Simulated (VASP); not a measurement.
Level of theory: PBE GGA, VASP's PBE PAW potentials (set 64) (plane waves; VASP 6.6.1).

VASP input:

### KPOINTS
```
Automatic mesh
0
Gamma
6 6 6
0 0 0
```

**POSCAR**
```
Sn
1
    0.0000000000     3.2665100000     3.2526990000
    3.2590530000     0.0000000000     3.2526990000
    3.2590530000     3.2665100000     0.0000000000
Sn
2
Direct
  0.0000000000   0.0000000000   0.0000000000
  0.2366050000   0.2633950000   0.2633950000
```

INCAR:
```
SYSTEM=Sn
PREC=Accurate; ENCUT=400; LREAL=.FALSE.
LASPH=.TRUE.; NELECT=27.9
EDIFF=1E-6; NELM=100; ALGO=Normal
LMAXMIX=4
ISMEAR=0; SIGMA=0.05
GGA=PE
ISIF=2
LWAVE=.FALSE.; LCHARG=.FALSE.
```

POTCAR, in this order: Sn_d (PBE.64 set). Program: vasp_std.

The cell is charged, with a uniform compensating background. Unless said otherwise, spin-orbit coupling is left out, though it shifts the bands of the heavy elements here.

Q: Predict the energy per atom (σ→0), largest force, band gap (on the k-mesh).

A: 
- energy per atom (σ→0): -4.063 eV/atom
- band gap (on the k-mesh): none (metal, semimetal or under 0.01 eV)
- largest force: 0.572 eV/Å

OSZICAR:
```
...
DAV:   6    -0.814178739827E+01    0.20761E-01   -0.29224E-02  3144   0.269E+00    0.182E+00
DAV:   7    -0.812470037488E+01    0.17087E-01   -0.44744E-02  2576   0.249E+00    0.165E-01
DAV:   8    -0.812624285132E+01   -0.15425E-02   -0.47922E-03  2642   0.881E-01    0.802E-02
DAV:   9    -0.812687040639E+01   -0.62756E-03   -0.80626E-04  2968   0.196E-01    0.191E-02
DAV:  10    -0.812689227269E+01   -0.21866E-04   -0.69925E-05  2764   0.107E-01    0.560E-03
DAV:  11    -0.812690044886E+01   -0.81762E-05   -0.14763E-05  1962   0.215E-02    0.260E-03
DAV:  12    -0.812690140702E+01   -0.95816E-06   -0.12307E-06  2128   0.146E-02
   1 F= -.81269014E+01 E0= -.81267341E+01  d E =-.334542E-03
```

The compound is Sn in the diamond structure, grey tin, stable below 13 °C. The cell was not relaxed at this level, atoms are displaced from their ideal sites. The run is one of a series of settings (NELECT = 27.9 against the base run), some of them coarse on purpose.
